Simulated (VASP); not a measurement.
Calculation: PBE GGA, VASP's PBE PAW potentials (set 64) (plane waves; VASP).

Input for VASP

File POSCAR:
```
CuAu
1
    2.7431017028     0.0000000000     0.0000000000
    0.0000000000     2.7431017028     0.0000000000
    0.0000000000    -0.0000000000     3.5835001160
Cu Au
1 1
Direct
  0.0000000000   0.0000000000   0.0000000000
  0.5000000000   0.5000000000   0.5000000000
```

### INCAR
```
SYSTEM=CuAu
PREC=Accurate; ENCUT=500; LREAL=.False.
LASPH=.True.
EDIFF=1E-6; NELM=100; ALGO=Normal
LMAXMIX=6
ISMEAR=1; SIGMA=0.1
GGA=PE
IBRION=2; NSW=40; ISIF=3
EDIFFG=-0.02; PSTRESS=200
LWAVE=.False.; LCHARG=.False.
```

KPOINTS:
```
K-points
0
G
  13 13 10
```

POTCAR, in this order: Cu Au (PBE.64 set). Program: vasp_std.

Unless said otherwise, spin-orbit coupling is left out, though it shifts the bands of the heavy elements here.

Problem. Estimate the energy per atom (σ→0), band gap (on the k-mesh).

Solution. 
```
Item                                                         Value
------------------------  ----------------------------------------
energy per atom (σ→0)                               -3.444 eV/atom
band gap (on the k-mesh)  none (metal, semimetal or under 0.01 eV)
```

File OSZICAR:
```
...
DAV:   7    -0.699127778975E+01    0.25869E+00   -0.31741E+00  6196   0.862E+01    0.685E+00
DAV:   8    -0.689573459405E+01    0.95543E-01   -0.38700E-01  6092   0.182E+01    0.293E+00
DAV:   9    -0.688939523801E+01    0.63394E-02   -0.19111E-02  7795   0.231E+00    0.164E-01
DAV:  10    -0.688895962313E+01    0.43561E-03   -0.33835E-03  6285   0.151E+00    0.713E-02
DAV:  11    -0.688895044188E+01    0.91812E-05   -0.16440E-04  7895   0.337E-01    0.389E-02
DAV:  12    -0.688894653098E+01    0.39109E-05   -0.24000E-06  4953   0.194E-02    0.272E-03
DAV:  13    -0.688894636286E+01    0.16812E-06   -0.25999E-07  3248   0.109E-02
   1 F= -.35229731E+01 E0= -.35228573E+01  d E =-.352297E+01
```

The compound is CuAu in the L1_0 structure. It was relaxed first under an external pressure of 20 GPa. F and E0 in the last line of OSZICAR are for the whole cell and include the pressure–volume term, which the energy per atom leaves out.
